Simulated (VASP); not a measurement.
Level of theory: PBEsol GGA, VASP's PBE PAW potentials (set 64) (plane waves; VASP).

VASP input:

### KPOINTS
```
Regular mesh
0
Gamma
14 14 14
```

INCAR:
```
SYSTEM = NbN
PREC = Accurate; ENCUT = 520; LREAL = .FALSE.
LASPH = .TRUE.
EDIFF = 1E-7; NELM = 100; ALGO = Normal
LMAXMIX = 4
ISMEAR = 1; SIGMA = 0.1
GGA = PS
ISIF = 2
LWAVE = .FALSE.; LCHARG = .FALSE.
```

### POSCAR
```
NbN
1
    0.0000000000     2.2316008019     2.2316008019
    2.2316008019     0.0000000000     2.2316008019
    2.2316008019     2.2316008019     0.0000000000
Nb N
1 1
Direct
  0.0000000000   1.0000000000   0.0000000000
  0.5000000000   0.5000000000   0.5000000000
```

POTCAR, in this order: Nb_sv N (PBE.64 set). Program: vasp_std.

Output

### OUTCAR
```
 ion  position               nearest neighbor table
   1  0.000  0.000  0.000-   2 2.23   2 2.23   2 2.23   2 2.23   2 2.23   2 2.23
   2  0.500  0.500  0.500-   1 2.23   1 2.23   1 2.23   1 2.23   1 2.23   1 2.23
  LATTYP: Found a face centered cubic cell.
 ALAT       =     4.4632016038
 Subroutine PRICEL returns:
 Original cell was already a primitive cell.
 Subroutine GETGRP returns: Found 48 space group operations
The static configuration has the point symmetry O_h .
The dynamic configuration has the point symmetry O_h .
 Subroutine INISYM returns: Found 48 space group operations
 Subroutine IBZKPT returns following result:
 Found    104 irreducible k-points:

 Following reciprocal coordinates:
            Coordinates               Weight
  0.000000  0.000000  0.000000      1.000000
  0.071429  0.000000  0.000000      8.000000
  0.142857  0.000000  0.000000      8.000000
  0.214286  0.000000  0.000000      8.000000
  0.285714  0.000000  0.000000      8.000000
  0.357143  0.000000  0.000000      8.000000
  0.428571  0.000000  0.000000      8.000000
  0.500000  0.000000  0.000000      4.000000
  0.071429  0.071429  0.000000      6.000000
  0.142857  0.071429  0.000000     24.000000
  0.214286  0.071429  0.000000     24.000000
  0.285714  0.071429  0.000000     24.000000
  0.357143  0.071429  0.000000     24.000000
  0.428571  0.071429  0.000000     24.000000
  0.500000  0.071429  0.000000     24.000000
 -0.428571  0.071429  0.000000     24.000000
 -0.357143  0.071429  0.000000     24.000000
 -0.285714  0.071429  0.000000     24.000000
 -0.214286  0.071429  0.000000     24.000000
 -0.142857  0.071429  0.000000     24.000000
 -0.071429  0.071429  0.000000     12.000000
  0.142857  0.142857  0.000000      6.000000
  0.214286  0.142857  0.000000     24.000000
  0.285714  0.142857  0.000000     24.000000
...
```

**OSZICAR**
```
       N       E                     dE             d eps       ncg     rms          rms(c)
DAV:   1     0.166288863734E+03    0.16629E+03   -0.10401E+04  2704   0.145E+03
DAV:   2    -0.144380466668E+02   -0.18073E+03   -0.17393E+03  3162   0.496E+02
DAV:   3    -0.245217283707E+02   -0.10084E+02   -0.97866E+01  3905   0.993E+01
DAV:   4    -0.250837332490E+02   -0.56200E+00   -0.54545E+00  3948   0.230E+01
DAV:   5    -0.251079277878E+02   -0.24195E-01   -0.24175E-01  4033   0.376E+00    0.121E+01
DAV:   6    -0.220398124686E+02    0.30681E+01   -0.15256E+01  4385   0.369E+01    0.459E+00
DAV:   7    -0.218587314385E+02    0.18108E+00   -0.89777E-01  3930   0.100E+01    0.258E+00
DAV:   8    -0.218337731572E+02    0.24958E-01   -0.20419E-01  3673   0.473E+00    0.662E-01
DAV:   9    -0.218312455996E+02    0.25276E-02   -0.34111E-02  3737   0.192E+00    0.443E-01
DAV:  10    -0.218309277130E+02    0.31789E-03   -0.24147E-03  3867   0.596E-01    0.121E-01
DAV:  11    -0.218308573749E+02    0.70338E-04   -0.52941E-04  3723   0.231E-01    0.355E-02
DAV:  12    -0.218308557644E+02    0.16105E-05   -0.32836E-05  3553   0.631E-02    0.865E-03
DAV:  13    -0.218308561271E+02   -0.36269E-06   -0.33037E-06  4457   0.253E-02    0.756E-03
DAV:  14    -0.218308562782E+02   -0.15110E-06   -0.43288E-07  3087   0.773E-03    0.389E-04
DAV:  15    -0.218308563048E+02   -0.26610E-07   -0.26884E-08  1822   0.249E-03
   1 F= -.21830856E+02 E0= -.21830645E+02  d E =-.634114E-03
```

**OUTCAR**
```
------------------------ aborting loop because EDIFF is reached ----------------------------------------
  FORCE on cell =-STRESS in cart. coord.  units (eV):
  Direction    XX          YY          ZZ          XY          YZ          ZX
  --------------------------------------------------------------------------------------
  Total       -2.3617089     -2.3617089     -2.3617089     -0.0000000     -0.0000000      0.0000000
  in kB     -170.2383611   -170.2383611   -170.2383611     -0.0000000     -0.0000000      0.0000000
  external PRESSURE =    -170.2383611 kB  Pullay stress =       0.0000000 kB
  volume of cell :       22.23
      direct lattice vectors                 reciprocal lattice vectors
     0.000000000  2.231600802  2.231600802    -0.224054410  0.224054410  0.224054410
     2.231600802  0.000000000  2.231600802     0.224054410 -0.224054410  0.224054410
     2.231600802  2.231600802  0.000000000     0.224054410  0.224054410 -0.224054410
  FREE ENERGIE OF THE ION-ELECTRON SYSTEM (eV)
  ---------------------------------------------------
  free  energy   TOTEN  =       -21.8308563048 eV

  energy  without entropy=      -21.8302221906  energy(sigma->0) =      -21.83064493
```
(Selected blocks of OUTCAR.)

The compound is NbN in the rock salt structure, the cubic δ form, which competes with hexagonal ones. This cell is one point of a volume scan, at 1.06 of the reference volume. VASP warned that the highest band is occupied, so more bands are needed.
